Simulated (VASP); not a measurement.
# Mn (relaxed from the beta-Sn structure, space group I4_1/amd): computed properties

Computed with PBEsol GGA, VASP's PBE PAW potentials (set 64) (plane waves; VASP 6.6.1).

```
Property                                                                         Value
----------------------------------  --------------------------------------------------
space group                                                             I4_1/amd (141)
cell                                a = b = 4.3651 Å, c = 2.3148 Å, α = β = γ = 90.00°
volume per atom                                                          11.03 Å³/atom
band gap (over mesh and band path)            none (metal, semimetal or under 0.01 eV)
density                                                                     8.27 g/cm³
```

```yaml
crystal:
  lattice:
    - [-2.18253, 2.18253, 1.15738]
    - [2.18253, -2.18253, 1.15738]
    - [2.18253, 2.18253, -1.15738]
  atoms:
    - { symbol: Mn, position: [0.75000, 0.25000, 0.50000] }
    - { symbol: Mn, position: [0.00000, 0.00000, 0.00000] }
```

The structure was generated: Mn was put into the beta-Sn type (I4_1/amd), which need not be its known phase. It was relaxed first, which changed the volume by -9 %. Symmetry was kept, so distortions that lower it aren't found. No magnetic moments were set: the values are for non-magnetic Mn, and magnetic order, which could enlarge the volume, wasn't tried.
